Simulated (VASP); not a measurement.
# YbZn (Pm-3m) in VASP: single point with PBEsol

Aim: the single point of YbZn with PBEsol.

Everything below comes from runs of VASP 6.6.1. Logs are shortened: lines on timing, memory, paths and dates and some standing lists are left out, and cuts for length are marked.

**1. The structure**

The structure is cubic, space group Pm-3m (No. 221). Conventional cell: a = 3.506 Å, b = 3.506 Å, c = 3.506 Å, α = 90.00°, β = 90.00°, γ = 90.00°. Yb (site symmetry m-3m) has 8 Zn at 3.04 Å as nearest neighbours. Zn (site symmetry m-3m) has 8 Yb at 3.04 Å as nearest neighbours.

The cell comes from a database or a generator and needn't be the stable form of this composition.

**2. Single point, PBEsol**

Input file INCAR:

```
SYSTEM = YbZn
PREC = Accurate
ENCUT = 520
EDIFF = 1E-7
ISMEAR = 0
SIGMA = 0.05
LREAL = .False.
LASPH = .True.
NELM = 60
ALGO = Normal
ISIF = 2
LWAVE = .False.
LCHARG = .True.
GGA = PS
LELF = .True.
LVHAR = .True.
NBANDS = 25
```

Input file KPOINTS:

```
Automatic mesh
0
Gamma
  10 10 10
  0 0 0
```

Input file POSCAR:

```
YbZn
1.0
    3.5056936723      0.0000000000      0.0000000000
    0.0000000000      3.5056936723      0.0000000000
    0.0000000000      0.0000000000      3.5056936723
Yb Zn
1 1
Direct
    0.0000000000      0.0000000000      0.0000000000
    0.5000000000      0.5000000000      0.5000000000
```

Potentials or basis: VASP PAW PBE potentials, release 64 (Yb, Zn).

Command:

```
$ cat potpaw_PBE.64/Yb/POTCAR potpaw_PBE.64/Zn/POTCAR > POTCAR
$ mpirun -np 1 vasp_std > vasp.out
```

OUTCAR:

```text
SYSTEM = YbZn
   PREC = Accurate
   ENCUT = 520
   EDIFF = 1E-7
   ISMEAR = 0
   LREAL = .False.
   LASPH = .True.
   NELM = 60
   ISIF = 2
   GGA = PS

 ion  position               nearest neighbor table
   1  0.000  0.000  0.000-   2 3.04   2 3.04   2 3.04   2 3.04   2 3.04   2 3.04   2 3.04   2 3.04

   2  0.500  0.500  0.500-   1 3.04   1 3.04   1 3.04   1 3.04   1 3.04   1 3.04   1 3.04   1 3.04

  LATTYP: Found a simple cubic cell.
 ALAT       =     3.5056936723

  Lattice vectors:

 A1 = (   3.5056936723,   0.0000000000,   0.0000000000)
 A2 = (   0.0000000000,   3.5056936723,   0.0000000000)
 A3 = (   0.0000000000,   0.0000000000,   3.5056936723)

Analysis of symmetry for initial positions (statically):
=====================================================================
 Subroutine PRICEL returns:
 Original cell was already a primitive cell.

 Routine SETGRP: Setting up the symmetry group for a
 simple cubic supercell.

 Subroutine GETGRP returns: Found 48 space group operations
 (whereof 48 operations were pure point group operations)
 out of a pool of 48 trial point group operations.

The static configuration has the point symmetry O_h .

Analysis of symmetry for dynamics (positions and initial velocities):
=====================================================================
 Subroutine PRICEL returns:
 Original cell was already a primitive cell.

 Routine SETGRP: Setting up the symmetry group for a
 simple cubic supercell.

 Subroutine GETGRP returns: Found 48 space group operations
 (whereof 48 operations were pure point group operations)
 out of a pool of 48 trial point group operations.

The dynamic configuration has the point symmetry O_h .

 Subroutine INISYM returns: Found 48 space group operations
 (whereof 48 operations are pure point group operations),
 and found     1 'primitive' translations

----------------------------------------------------------------------------------------

                                     Primitive cell

  volume of cell :      43.0846

  direct lattice vectors                    reciprocal lattice vectors
     3.505693672  0.000000000  0.000000000     0.285250251  0.000000000  0.000000000
     0.000000000  3.505693672  0.000000000     0.000000000  0.285250251  0.000000000
     0.000000000  0.000000000  3.505693672     0.000000000  0.000000000  0.285250251

  length of vectors
     3.505693672  3.505693672  3.505693672     0.285250251  0.285250251  0.285250251

  position of ions in fractional coordinates (direct lattice)
     0.000000000  0.000000000  0.000000000
     0.500000000  0.500000000  0.500000000

  ion indices of the primitive-cell ions
   primitive index   ion index
                 1           1
                 2           2

----------------------------------------------------------------------------------------

 KPOINTS: Automatic mesh

Automatic generation of k-mesh.
 Grid dimensions read from file:
 generate k-points for:   10   10   10

 Generating k-lattice:

  Cartesian coordinates                     Fractional coordinates (reciprocal lattice)
     0.028525025  0.000000000  0.000000000     0.100000000  0.000000000  0.000000000
     0.000000000  0.028525025  0.000000000     0.000000000  0.100000000  0.000000000
     0.000000000  0.000000000  0.028525025     0.000000000  0.000000000  0.100000000

  Length of vectors
     0.028525025  0.028525025  0.028525025

  Shift w.r.t. Gamma in fractional coordinates (k-lattice)
     0.000000000  0.000000000  0.000000000

 Subroutine IBZKPT returns following result:
 ===========================================

 Found     56 irreducible k-points:

 Following reciprocal coordinates:
            Coordinates               Weight
  0.000000  0.000000  0.000000      1.000000
  0.100000  0.000000  0.000000      6.000000
  0.200000  0.000000  0.000000      6.000000
  0.300000  0.000000  0.000000      6.000000
  0.400000  0.000000  0.000000      6.000000
  0.500000  0.000000  0.000000      3.000000
[... 16 lines left out ...]
  0.200000  0.100000  0.100000     24.000000
  0.300000  0.100000  0.100000     24.000000
 [... further k-points ...]
   k-points           NKPTS =     56   k-points in BZ     NKDIM =     56   number of bands    NBANDS=     25
   number of dos      NEDOS =    301   number of ions     NIONS =      2
   total plane-waves  NPLWV =  21952
   dimension x,y,z NGX =    28 NGY =   28 NGZ =   28
   dimension x,y,z NGXF=    56 NGYF=   56 NGZF=   56
   ions per type =               1   1
   NGX,Y,Z   is equivalent  to a cutoff of  13.28, 13.28, 13.28 a.u.
   NGXF,Y,Z  is equivalent  to a cutoff of  26.56, 26.56, 26.56 a.u.
 SYSTEM =  YbZn
   PREC   = accura    normal or accurate (medium, high low for compatibility)
   ISTART =      0    job   : 0-new  1-cont  2-samecut
   ICHARG =      2    charge: 1-file 2-atom 10-const
   ISPIN  =      1    spin polarized calculation?
   LNONCOLLINEAR =      F non collinear calculations
   LSORBIT =      F    spin-orbit coupling
   LASPH  =      T    aspherical Exc in radial PAW
   ENCUT  =  520.0 eV  38.22 Ry    6.18 a.u.   6.52  6.52  6.52*2*pi/ulx,y,z
   NELM   =     60;   NELMIN=  2; NELMDL= -5     # of ELM steps
   EDIFF  = 0.1E-06   stopping-criterion for ELM
   LREAL  =      F    real-space projection
   EDIFFG = 0.1E-05   stopping-criterion for IOM
   NSW    =      0    number of steps for IOM
   IBRION =     -1    ionic relax: 0-MD 1-quasi-New 2-CG
   NFREE  =      0    steps in history (QN), initial steepest desc. (CG)
   ISIF   =      2    stress and relaxation
   ISYM   =      2    0-nonsym 1-usesym 2-fastsym
   POTIM  = 0.5000    time-step for ionic-motion
   TEBEG  =    0.0;   TEEND  =   0.0 temperature during run
   PSTRESS=    0.0 pullay stress
   NELECT =      36.0000    total number of electrons
   NUPDOWN=      -1.0000    fix difference up-down
   EMIN   =  10.00;   EMAX   =-10.00  energy-range for DOS
   EFERMI =   0.00;   METHOD = LEGACY
   ISMEAR =     0;   SIGMA  =   0.05  broadening in eV -4-tet -1-fermi 0-gaus
   EFERMI_NEDOS =   21; number of points for ismear=-14 and -15
   IALGO  =     38    algorithm
   IMIX   =      4    mixing-type and parameters
     AMIX     =   0.40;   BMIX     =  1.00
     AMIX_MAG =   1.60;   BMIX_MAG =  1.00
  volume/ion in A,a.u.               =      21.54       145.37
  Fermi-wavevector in a.u.,A,eV,Ry     =   1.541943  2.913850 32.349059  2.377589
  Thomas-Fermi vector in A             =   2.647818
   LORBIT       =      0    0 simple, 1 ext, 2 COOP (PROOUT), +10 PAW based schemes
   GGA     = PS    functional components
   LHFCALC =     F    Hartree Fock is set to
   AEXX    =    0.0000 exact exchange contribution
   IVDW    =     0    specifies the selected vdW correction
   LEPSILON=     F    determine dielectric tensor
   LRPA    =     F    only Hartree local field effects (RPA)
 non-spin polarized calculation
 Gauss-broadening in eV      SIGMA  =   0.05
  energy-cutoff  :      520.00
  volume of cell :       43.08
 maximum number of plane-waves:      1189
 NGX is ok and might be reduce to    28
   NGX = 13   NGY = 13   NGZ = 13

 number of electron      36.0000036 magnetization

 Free energy of the ion-electron system (eV)
  ---------------------------------------------------
  ext. energy  EPLUGINS =         0.00000000
  ---------------------------------------------------
  free energy    TOTEN  =        -6.16076390 eV

  energy without entropy =       -6.15934769  energy(sigma->0) =       -6.16005580

 E-fermi :   2.2629     XC(G=0): -11.1093

 val. band max:        2.2201086874   @ k =   0.4000   0.3000   0.3000
 cond. band min:       2.3071154664   @ k =   0.3000   0.3000   0.2000
 fundamental gap:      0.0870067790
 Fermi energy:         2.2629477234

 k-point     1 :       0.0000    0.0000    0.0000
  band No.  band energies     occupation
      1     -49.1915      2.00000
      2     -21.3754      2.00000
      3     -21.3754      2.00000
      4     -21.3754      2.00000
      5      -5.2327      2.00000
      6      -4.9581      2.00000
[... 17 lines left out ...]
     24       8.5349      0.00000
     25       8.5349      0.00000

 k-point     2 :       0.1000    0.0000    0.0000
  band No.  band energies     occupation
      1     -49.1903      2.00000
      2     -21.4092      2.00000
      3     -21.3726      2.00000
      4     -21.3726      2.00000
      5      -5.0731      2.00000
      6      -4.9524      2.00000
[... 17 lines left out ...]
     24       9.2319      0.00000
     25       9.2319      0.00000

 k-point     3 :       0.2000    0.0000    0.0000
  band No.  band energies     occupation
      1     -49.1873      2.00000
      2     -21.4963      2.00000
      3     -21.3653      2.00000
      4     -21.3653      2.00000
      5      -4.9372      2.00000
      6      -4.8978      2.00000
[... 17 lines left out ...]
     24      10.3120      0.00000
     25      10.3120      0.00000

 k-point     4 :       0.3000    0.0000    0.0000
  band No.  band energies     occupation
      1     -49.1835      2.00000
      2     -21.6016      2.00000
      3     -21.3561      2.00000
      4     -21.3561      2.00000
      5      -4.9184      2.00000
      6      -4.8383      2.00000
[... 17 lines left out ...]
     24      11.4700      0.00000
     25      11.4706      0.00000
[... 477 lines left out ...]
 k-point    22 :       0.1000    0.1000    0.1000
  band No.  band energies     occupation
      1     -49.1880      2.00000
      2     -21.4080      2.00000
      3     -21.4006      2.00000
      4     -21.4006      2.00000
      5      -4.9202      2.00000
      6      -4.9202      2.00000
[... 17 lines left out ...]
     24       9.1978      0.00000
     25       9.5464      0.00000

 k-point    23 :       0.2000    0.1000    0.1000
  band No.  band energies     occupation
      1     -49.1849      2.00000
      2     -21.4893      2.00000
      3     -21.3969      2.00000
      4     -21.3929      2.00000
      5      -4.9080      2.00000
      6      -4.8729      2.00000
[... 17 lines left out ...]
     24      10.1318      0.00000
     25      10.3732      0.00000

 k-point    24 :       0.3000    0.1000    0.1000
  band No.  band energies     occupation
      1     -49.1812      2.00000
      2     -21.5931      2.00000
      3     -21.3867      2.00000
      4     -21.3834      2.00000
      5      -4.8928      2.00000
      6      -4.8216      2.00000
[... 17 lines left out ...]
     24      10.7461      0.00000
     25      11.5369      0.00000

 [... further k-points ...]

------------------------ aborting loop because EDIFF is reached ----------------------------------------

  FORCE on cell =-STRESS in cart. coord.  units (eV):
  Direction    XX          YY          ZZ          XY          YZ          ZX
  --------------------------------------------------------------------------------------
  -------------------------------------------------------------------------------------
  Total        0.0312237      0.0312237      0.0312237     -0.0000000      0.0000000     -0.0000000
  in kB        1.1611090      1.1611090      1.1611090     -0.0000000      0.0000000     -0.0000000
  external PRESSURE =       1.1611090 kB  Pullay stress =       0.0000000 kB

 VOLUME and BASIS-vectors are now :
 -----------------------------------------------------------------------------
  energy-cutoff  :      520.00
  volume of cell :       43.08
      direct lattice vectors                 reciprocal lattice vectors
     3.505693672  0.000000000  0.000000000     0.285250251  0.000000000  0.000000000
     0.000000000  3.505693672  0.000000000     0.000000000  0.285250251  0.000000000
     0.000000000  0.000000000  3.505693672     0.000000000  0.000000000  0.285250251

 POSITION                                       TOTAL-FORCE (eV/Angst)
 -----------------------------------------------------------------------------------
      0.00000      0.00000      0.00000         0.000000      0.000000      0.000000
      1.75285      1.75285      1.75285         0.000000      0.000000      0.000000
 -----------------------------------------------------------------------------------
    total drift:                               -0.000000      0.000000      0.000000

  FREE ENERGIE OF THE ION-ELECTRON SYSTEM (eV)
  ---------------------------------------------------
  free  energy   TOTEN  =        -6.1607639036 eV

  energy  without entropy=       -6.1593476939  energy(sigma->0) =       -6.16005580
```

Run time: 42 s. Hardware: 1 thread of Intel Xeon 6975P-C (Granite Rapids), shared host; peak memory 0.21 GiB.

What came out:

| Property | Result |
| --- | --- |
| Free energy | -6.1608 eV |
| Pressure | 0.1 GPa |
| Band gap on the k mesh | none (metal or under the smearing width) |

Caveat: the PAW data sets were made with another functional, which shifts forces and pressure a little; without U or exact exchange the f levels are misplaced, which can shift volumes.
